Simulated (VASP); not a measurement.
# Sr3Zr2TiO9 (P4/mmm) in VASP: single point with PBEsol

Aim: the single point of Sr3Zr2TiO9 with PBEsol.

All numbers are computed with VASP 6.6.1; they aren't measurements. Logs are shortened: lines on timing, memory, paths and dates and some standing lists are left out, and cuts for length are marked.

**1. The structure**

The structure is tetragonal, space group P4/mmm (No. 123). The conventional cell has a = 4.067 Å, b = 4.067 Å, c = 12.120 Å, α = 90.00°, β = 90.00°, γ = 90.00°. Sr (site symmetry 4mm) has 12 O at 2.76 to 2.94 Å as nearest neighbours. Sr (site symmetry 4/mmm) is surrounded by 12 O at 2.88 to 2.90 Å. O (site symmetry 4mm) has 1 Ti at 1.90 Å and 1 Zr at 2.09 Å as nearest neighbours. Around O (site symmetry mmm) lie 2 Ti at 2.03 Å. O (site symmetry 2mm) is surrounded by 2 Zr at 2.03 Å. O (site symmetry 4/mmm) has 2 Zr at 2.07 Å as nearest neighbours. Ti (site symmetry 4/mmm) is surrounded by 6 O at 1.90 to 2.03 Å. Zr (site symmetry 4mm) is surrounded by 6 O at 2.03 to 2.09 Å.

The cell was built by a generator and needn't be a form met in nature.

**2. Single point, PBEsol**

Contents of INCAR:

```
SYSTEM = Sr3Zr2TiO9
ALGO = Normal
EDIFF = 1E-7
ENCUT = 520
GGA = PS
ISIF = 2
ISMEAR = -1
LASPH = .TRUE.
LCHARG = .FALSE.
LREAL = Auto
LWAVE = .FALSE.
NBANDS = 73
NELM = 100
PREC = Accurate
SIGMA = 0.02
```

Contents of KPOINTS:

```
k-points
0
G
  6 6 2
  0 0 0
```

Contents of POSCAR:

```
Sr3Zr2TiO9
1.0
    4.0674003509      0.0000000000      0.0000000000
    0.0000000000      4.0674003509      0.0000000000
    0.0000000000      0.0000000000     12.1203234402
Sr O Ti Zr
3 9 1 2
Direct
    0.0000000000      0.0000000000      0.0872145087
    0.0000000000      0.0000000000      0.3960307805
    0.0000000000      0.0000000000      0.7416226446
    0.5000000000      0.5000000000      0.0851441616
    0.5000000000      0.0000000000      0.2416226446
    0.0000000000      0.5000000000      0.2416226446
    0.5000000000      0.5000000000      0.3981011277
    0.5000000000      0.0000000000      0.5706762935
    0.0000000000      0.5000000000      0.5706762935
    0.5000000000      0.5000000000      0.7416226446
    0.5000000000      0.0000000000      0.9125689958
    0.0000000000      0.5000000000      0.9125689958
    0.5000000000      0.5000000000      0.2416226446
    0.5000000000      0.5000000000      0.5707181821
    0.5000000000      0.5000000000      0.9125271071
```

Potentials or basis: VASP PAW PBE potentials, release 64 (Sr_sv, O, Ti_sv, Zr_sv).

Launch:

```bash
> cat potpaw_PBE.64/Sr_sv/POTCAR potpaw_PBE.64/O/POTCAR potpaw_PBE.64/Ti_sv/POTCAR potpaw_PBE.64/Zr_sv/POTCAR > POTCAR
> mpirun -np 1 vasp_std > vasp.out
```

OUTCAR:

```text
SYSTEM = Sr3Zr2TiO9
   EDIFF = 1E-7
   ENCUT = 520
   GGA = PS
   ISIF = 2
   ISMEAR = -1
   LASPH = .TRUE.
   LREAL = Auto
   NELM = 100
   PREC = Accurate

 ion  position               nearest neighbor table
   1  0.000  0.000  0.087-   5 2.76   6 2.76   6 2.76   5 2.76   4 2.88   4 2.88   4 2.88   4 2.88
                            11 2.94  12 2.94  11 2.94  12 2.94  13 3.43  13 3.43  13 3.43  13 3.43
   2  0.000  0.000  0.396-   5 2.76   6 2.76   6 2.76   5 2.76   7 2.88   7 2.88   7 2.88   7 2.88
                             8 2.94   9 2.94   8 2.94   9 2.94  13 3.43  13 3.43  13 3.43  13 3.43
   3  0.000  0.000  0.742-  10 2.88  10 2.88  10 2.88  10 2.88   9 2.90   8 2.90   8 2.90   9 2.90
                            11 2.90  12 2.90  11 2.90  12 2.90  15 3.54  14 3.54  14 3.54  14 3.54
   4  0.500  0.500  0.085-  13 1.90  15 2.09   1 2.88   1 2.88   1 2.88   1 2.88
   5  0.500  0.000  0.242-  13 2.03  13 2.03   1 2.76   2 2.76   1 2.76   2 2.76
   6  0.000  0.500  0.242-  13 2.03  13 2.03   1 2.76   1 2.76   2 2.76   2 2.76
   7  0.500  0.500  0.398-  13 1.90  14 2.09   2 2.88   2 2.88   2 2.88   2 2.88
   8  0.500  0.000  0.571-  14 2.03  14 2.03   3 2.90   3 2.90   2 2.94   2 2.94
   9  0.000  0.500  0.571-  14 2.03  14 2.03   3 2.90   3 2.90   2 2.94   2 2.94
  10  0.500  0.500  0.742-  14 2.07  15 2.07   3 2.88   3 2.88   3 2.88   3 2.88
  11  0.500  0.000  0.913-  15 2.03  15 2.03   3 2.90   3 2.90   1 2.94   1 2.94
  12  0.000  0.500  0.913-  15 2.03  15 2.03   3 2.90   3 2.90   1 2.94   1 2.94
  13  0.500  0.500  0.242-   4 1.90   7 1.90   6 2.03   5 2.03   5 2.03   6 2.03   1 3.43   2 3.43
                             1 3.43   1 3.43   2 3.43   2 3.43   1 3.43   2 3.43
  14  0.500  0.500  0.571-   8 2.03   9 2.03   8 2.03   9 2.03  10 2.07   7 2.09   3 3.54   3 3.54
                             3 3.54   3 3.54   2 3.57   2 3.57   2 3.57   2 3.57
  15  0.500  0.500  0.913-  11 2.03  12 2.03  11 2.03  12 2.03  10 2.07   4 2.09   3 3.54   3 3.54
                             3 3.54   3 3.54   1 3.57   1 3.57   1 3.57   1 3.57

  LATTYP: Found a simple tetragonal cell.
 ALAT       =     4.0674003509
 C/A-ratio  =     2.9798697926

  Lattice vectors:

 A1 = (   4.0674003509,   0.0000000000,   0.0000000000)
 A2 = (   0.0000000000,   4.0674003509,   0.0000000000)
 A3 = (   0.0000000000,   0.0000000000,  12.1203234402)

Analysis of symmetry for initial positions (statically):
=====================================================================
 Subroutine PRICEL returns:
 Original cell was already a primitive cell.

 Routine SETGRP: Setting up the symmetry group for a
 simple tetragonal supercell.

 Subroutine GETGRP returns: Found 16 space group operations
 (whereof  8 operations were pure point group operations)
 out of a pool of 16 trial point group operations.

The static configuration has the point symmetry C_4v.
 The point group associated with its full space group is D_4h.

Analysis of symmetry for dynamics (positions and initial velocities):
=====================================================================
 Subroutine PRICEL returns:
 Original cell was already a primitive cell.

 Routine SETGRP: Setting up the symmetry group for a
 simple tetragonal supercell.

 Subroutine GETGRP returns: Found 16 space group operations
 (whereof  8 operations were pure point group operations)
 out of a pool of 16 trial point group operations.

The dynamic configuration has the point symmetry C_4v.
 The point group associated with its full space group is D_4h.

 Subroutine INISYM returns: Found 16 space group operations
 (whereof  8 operations are pure point group operations),
 and found     1 'primitive' translations

----------------------------------------------------------------------------------------

                                     Primitive cell

  volume of cell :     200.5155

  direct lattice vectors                    reciprocal lattice vectors
     4.067400351  0.000000000  0.000000000     0.245857283  0.000000000  0.000000000
     0.000000000  4.067400351  0.000000000     0.000000000  0.245857283  0.000000000
     0.000000000  0.000000000 12.120323440     0.000000000  0.000000000  0.082506049

  length of vectors
     4.067400351  4.067400351 12.120323440     0.245857283  0.245857283  0.082506049

  position of ions in fractional coordinates (direct lattice)
     0.000000000  0.000000000  0.087214509
     0.000000000  0.000000000  0.396030780
     0.000000000  0.000000000  0.741622645
     0.500000000  0.500000000  0.085144162
     0.500000000  0.000000000  0.241622645
     0.000000000  0.500000000  0.241622645
[... 50 lines left out ...]
 ===========================================

 Found     20 irreducible k-points:

 Following reciprocal coordinates:
            Coordinates               Weight
  0.000000  0.000000  0.000000      1.000000
  0.166667  0.000000  0.000000      4.000000
  0.333333  0.000000  0.000000      4.000000
  0.500000  0.000000  0.000000      2.000000
  0.166667  0.166667  0.000000      4.000000
  0.333333  0.166667  0.000000      8.000000
[... 12 lines left out ...]
  0.500000  0.333333  0.500000      4.000000
  0.500000  0.500000  0.500000      1.000000
   k-points           NKPTS =     20   k-points in BZ     NKDIM =     20   number of bands    NBANDS=     73
   number of dos      NEDOS =    301   number of ions     NIONS =     15
   total plane-waves  NPLWV =  81000
   dimension x,y,z NGX =    30 NGY =   30 NGZ =   90
   dimension x,y,z NGXF=    60 NGYF=   60 NGZF=  180
   ions per type =               3   9   1   2
   NGX,Y,Z   is equivalent  to a cutoff of  12.26, 12.26, 12.34 a.u.
   NGXF,Y,Z  is equivalent  to a cutoff of  24.52, 24.52, 24.69 a.u.
 SYSTEM =  Sr3Zr2TiO9
   PREC   = accura    normal or accurate (medium, high low for compatibility)
   ISTART =      0    job   : 0-new  1-cont  2-samecut
   ICHARG =      2    charge: 1-file 2-atom 10-const
   ISPIN  =      1    spin polarized calculation?
   LNONCOLLINEAR =      F non collinear calculations
   LSORBIT =      F    spin-orbit coupling
   LASPH  =      T    aspherical Exc in radial PAW
   ENCUT  =  520.0 eV  38.22 Ry    6.18 a.u.   7.56  7.56 22.54*2*pi/ulx,y,z
   NELM   =    100;   NELMIN=  2; NELMDL= -5     # of ELM steps
   EDIFF  = 0.1E-06   stopping-criterion for ELM
   LREAL  =      T    real-space projection
   EDIFFG = 0.1E-05   stopping-criterion for IOM
   NSW    =      0    number of steps for IOM
   IBRION =     -1    ionic relax: 0-MD 1-quasi-New 2-CG
   NFREE  =      0    steps in history (QN), initial steepest desc. (CG)
   ISIF   =      2    stress and relaxation
   ISYM   =      2    0-nonsym 1-usesym 2-fastsym
   POTIM  = 0.5000    time-step for ionic-motion
   TEBEG  =    0.0;   TEEND  =   0.0 temperature during run
   PSTRESS=    0.0 pullay stress
   NELECT =     120.0000    total number of electrons
   NUPDOWN=      -1.0000    fix difference up-down
   EMIN   =  10.00;   EMAX   =-10.00  energy-range for DOS
   EFERMI =   0.00;   METHOD = LEGACY
   ISMEAR =    -1;   SIGMA  =   0.02  broadening in eV -4-tet -1-fermi 0-gaus
   EFERMI_NEDOS =   21; number of points for ismear=-14 and -15
   IALGO  =     38    algorithm
   IMIX   =      4    mixing-type and parameters
     AMIX     =   0.40;   BMIX     =  1.00
     AMIX_MAG =   1.60;   BMIX_MAG =  1.00
  volume/ion in A,a.u.               =      13.37        90.21
  Fermi-wavevector in a.u.,A,eV,Ry     =   1.379598  2.607062 25.895842  1.903291
  Thomas-Fermi vector in A             =   2.504553
   LORBIT       =      0    0 simple, 1 ext, 2 COOP (PROOUT), +10 PAW based schemes
   GGA     = PS    functional components
   LHFCALC =     F    Hartree Fock is set to
   AEXX    =    0.0000 exact exchange contribution
   IVDW    =     0    specifies the selected vdW correction
   LEPSILON=     F    determine dielectric tensor
   LRPA    =     F    only Hartree local field effects (RPA)
 non-spin polarized calculation
  energy-cutoff  :      520.00
  volume of cell :      200.52
 maximum number of plane-waves:      5438
   NGX = 15   NGY = 15   NGZ = 45

 number of electron     119.9999965 magnetization

 Free energy of the ion-electron system (eV)
  ---------------------------------------------------
  ext. energy  EPLUGINS =         0.00000000
  ---------------------------------------------------
  free energy    TOTEN  =      -128.00795791 eV

  energy without entropy =     -128.00795791  energy(sigma->0) =     -128.00795791

 E-fermi :   4.3792     XC(G=0): -11.0857

 val. band max:        3.8029428856   @ k =   0.5000   0.5000   0.5000
 cond. band min:       5.6409571350   @ k =   0.0000   0.0000   0.0000
 fundamental gap:      1.8380142494
 Fermi energy:         4.3791737476

 k-point     1 :       0.0000    0.0000    0.0000
  band No.  band energies     occupation
      1     -52.4307      2.00000
      2     -42.8082      2.00000
      3     -42.8060      2.00000
      4     -29.4473      2.00000
      5     -29.1931      2.00000
      6     -29.1878      2.00000
[... 1489 lines left out ...]
     71      10.8239      0.00000
     72      10.8266      0.00000
 [bands above 72 left out]

------------------------ aborting loop because EDIFF is reached ----------------------------------------

  FORCE on cell =-STRESS in cart. coord.  units (eV):
  Direction    XX          YY          ZZ          XY          YZ          ZX
  --------------------------------------------------------------------------------------
  -------------------------------------------------------------------------------------
  Total        0.6436075      0.6436075      0.6198810      0.0000000      0.0000000      0.0000000
  in kB        5.1426102      5.1426102      4.9530291      0.0000000      0.0000000      0.0000000
  external PRESSURE =       5.0794165 kB  Pullay stress =       0.0000000 kB

 VOLUME and BASIS-vectors are now :
 -----------------------------------------------------------------------------
  energy-cutoff  :      520.00
  volume of cell :      200.52
      direct lattice vectors                 reciprocal lattice vectors
     4.067400351  0.000000000  0.000000000     0.245857283  0.000000000  0.000000000
     0.000000000  4.067400351  0.000000000     0.000000000  0.245857283  0.000000000
     0.000000000  0.000000000 12.120323440     0.000000000  0.000000000  0.082506049

 POSITION                                       TOTAL-FORCE (eV/Angst)
 -----------------------------------------------------------------------------------
      0.00000      0.00000      1.05707        -0.000000     -0.000000     -0.014334
      0.00000      0.00000      4.80002         0.000000      0.000000      0.014334
      0.00000      0.00000      8.98871         0.000000     -0.000000      0.000000
      2.03370      2.03370      1.03197         0.000000      0.000000     -0.027128
      2.03370      0.00000      2.92854         0.000000     -0.000000      0.000000
      0.00000      2.03370      2.92854        -0.000000     -0.000000      0.000000
      2.03370      2.03370      4.82511         0.000000      0.000000      0.027128
      2.03370      0.00000      6.91678         0.000000     -0.000000     -0.002085
      0.00000      2.03370      6.91678         0.000000      0.000000     -0.002085
      2.03370      2.03370      8.98871         0.000000     -0.000000      0.000000
      2.03370      0.00000     11.06063         0.000000     -0.000000      0.002085
      0.00000      2.03370     11.06063         0.000000     -0.000000      0.002085
      2.03370      2.03370      2.92854         0.000000     -0.000000      0.000000
      2.03370      2.03370      6.91729         0.000000     -0.000000     -0.010541
      2.03370      2.03370     11.06012         0.000000      0.000000      0.010541
 -----------------------------------------------------------------------------------
    total drift:                                0.000000      0.000000     -0.000009

  FREE ENERGIE OF THE ION-ELECTRON SYSTEM (eV)
  ---------------------------------------------------
  free  energy   TOTEN  =      -128.0079579131 eV

  energy  without entropy=     -128.0079579131  energy(sigma->0) =     -128.00795791
```

Wall time 9.2 min (1 thread of Intel Xeon Platinum 8488C (Sapphire Rapids), shared host); peak memory 0.39 GiB.

Results:

| Item | Value |
| --- | --- |
| Free energy | -128.0080 eV |
| Pressure | 0.5 GPa |
| Largest force | 0.027 eV/Å |
| Band gap on the k mesh | 1.84 eV, indirect (least direct gap 2.10 eV) |

Forces on the atoms (eV/Å):
```
Sr   0.000  0.000 -0.014
Sr   0.000  0.000  0.014
Sr   0.000  0.000  0.000
O    0.000  0.000 -0.027
O    0.000  0.000  0.000
O    0.000  0.000  0.000
O    0.000  0.000  0.027
O    0.000  0.000 -0.002
O    0.000  0.000 -0.002
O    0.000  0.000  0.000
O    0.000  0.000  0.002
O    0.000  0.000  0.002
Ti   0.000  0.000  0.000
Zr   0.000  0.000 -0.011
Zr   0.000  0.000  0.011
```

Caveat: the PAW data sets were made with another functional, which shifts forces and pressure a little. A k mesh can miss the band edges.
